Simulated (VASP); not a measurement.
VASP input:

**INCAR**
```
SYSTEM = Sn
PREC = Accurate
ENCUT = 400
EDIFF = 1E-6
NELM = 100
ALGO = Normal
LREAL = .FALSE.
LASPH = .TRUE.
ISMEAR = 1
SIGMA = 0.1
GGA = PE
LMAXMIX = 4
LWAVE = .FALSE.
LCHARG = .FALSE.
ISIF = 2
```

### POSCAR
```
Sn
1
   -2.9150000000     2.9150000000     1.5900000000
    2.9150000000    -2.9150000000     1.5900000000
    2.9150000000     2.9150000000    -1.5900000000
Sn
2
Cartesian
  0.2500000000   0.7500000000   0.5000000000
  0.0000000000   0.0000000000   0.0000000000
```

### KPOINTS
```
Automatic mesh
0
Gamma
10 10 10
0 0 0
```

POTCAR, in this order: Sn_d (PBE.64 set). Program: vasp_std.

Does this input run properly? What does VASP do?

There is a fault: fractional coordinates stand under the word Cartesian. The run ends without an error. Against the sound run, the energy per atom (σ→0) rises by 75.889 eV/atom; the pressure rises by 645.55 GPa; the largest force goes up by 690.356 eV/Å.

**standard output**
```
 POSCAR found type information on POSCAR Sn
 POSCAR found :  1 types and       2 ions
 Reading from existing POTCAR
 Reading from existing POTCAR
 LDA part: xc-table for (Slater+PW92), standard interpolation

 -----------------------------------------------------------------------------
|                                                                             |
|           W    W    AA    RRRRR   N    N  II  N    N   GGGG   !!!           |
|           W    W   A  A   R    R  NN   N  II  NN   N  G    G  !!!           |
|           W    W  A    A  R    R  N N  N  II  N N  N  G       !!!           |
|           W WW W  AAAAAA  RRRRR   N  N N  II  N  N N  G  GGG   !            |
|           WW  WW  A    A  R   R   N   NN  II  N   NN  G    G                |
|           W    W  A    A  R    R  N    N  II  N    N   GGGG   !!!           |
|                                                                             |
|     The distance between some ions is very small. Please check the          |
|     nearest-neighbor list in the OUTCAR file.                               |
|     I HOPE YOU KNOW WHAT YOU ARE DOING!                                     |
|                                                                             |
 -----------------------------------------------------------------------------

 POSCAR, INCAR and KPOINTS ok, starting setup
 WAVECAR not read
 entering main loop
       N       E                     dE             d eps       ncg     rms          rms(c)
DAV:   1     0.386472786035E+03    0.38647E+03   -0.17984E+04 19794   0.303E+03
DAV:   2     0.169407511189E+03   -0.21707E+03   -0.21375E+03 18558   0.598E+02
DAV:   3     0.141820634937E+03   -0.27587E+02   -0.27170E+02 22236   0.171E+02
DAV:   4     0.139717910591E+03   -0.21027E+01   -0.20929E+01 28216   0.426E+01
DAV:   5     0.139627038393E+03   -0.90872E-01   -0.90753E-01 27242   0.846E+00    0.233E+02
DAV:   6     0.142848005961E+03    0.32210E+01   -0.14895E+00 23890   0.218E+01    0.143E+02
DAV:   7     0.144123017871E+03    0.12750E+01   -0.29130E+00 26568   0.276E+01    0.539E+00
DAV:   8     0.144194373159E+03    0.71355E-01   -0.43988E-01 25798   0.940E+00    0.113E+00
DAV:   9     0.144191146727E+03   -0.32264E-02   -0.34709E-02 28458   0.171E+00    0.114E+00
DAV:  10     0.144191228169E+03    0.81442E-04   -0.16110E-03 24622   0.342E-01    0.105E+00
DAV:  11     0.144191560595E+03    0.33243E-03   -0.76814E-04 24962   0.453E-01    0.763E-02
DAV:  12     0.144191550315E+03   -0.10280E-04   -0.60698E-05 25500   0.744E-02    0.439E-02
DAV:  13     0.144191550165E+03   -0.15006E-06   -0.29545E-06 21734   0.164E-02
   1 F= 0.14419155E+03 E0= 0.14419165E+03  d E =-.311313E-03
```

### OUTCAR
```
------------------------ aborting loop because EDIFF is reached ----------------------------------------
  FORCE on cell =-STRESS in cart. coord.  units (eV):
  Direction    XX          YY          ZZ          XY          YZ          ZX
  --------------------------------------------------------------------------------------
  Total       46.3316955    415.7321359    193.8252405    138.9335271    276.0444899     92.1332779
  in kB     1373.5818460  12325.0856247   5746.2786243   4118.9205029   8183.8079863   2731.4475859
  external PRESSURE =    6481.6486983 kB  Pullay stress =       0.0000000 kB
  volume of cell :       54.04
      direct lattice vectors                 reciprocal lattice vectors
    -2.915000000  2.915000000  1.590000000     0.000000000  0.171526587  0.314465409
     2.915000000 -2.915000000  1.590000000     0.171526587  0.000000000  0.314465409
     2.915000000  2.915000000 -1.590000000     0.171526587  0.171526587  0.000000000
 POSITION                                       TOTAL-FORCE (eV/Angst)
 -----------------------------------------------------------------------------------
      0.25000      0.75000      0.50000       184.845634    554.377177    367.545797
      0.00000      0.00000      0.00000      -184.845634   -554.377177   -367.545797
 -----------------------------------------------------------------------------------
    total drift:                               -0.000060      0.000064      0.000025
  FREE ENERGIE OF THE ION-ELECTRON SYSTEM (eV)
  ---------------------------------------------------
  free  energy   TOTEN  =       144.1915501648 eV

  energy  without entropy=      144.1918614774  energy(sigma->0) =      144.19165394
```
(Selected blocks of OUTCAR.)

To mend it, correct POSCAR.
POSCAR:
```
Sn
1
   -2.9150000000     2.9150000000     1.5900000000
    2.9150000000    -2.9150000000     1.5900000000
    2.9150000000     2.9150000000    -1.5900000000
Sn
2
Direct
  0.2500000000   0.7500000000   0.5000000000
  0.0000000000   0.0000000000   0.0000000000
```
The mended run (PBE GGA, plane waves, VASP's PBE PAW potentials (set 64)) converges, and its OSZICAR ends with
```
   1 F= -.75873842E+01 E0= -.75872094E+01  d E =-.524618E-03
```

The compound is Sn in the beta structure. The cell was not relaxed at this level.
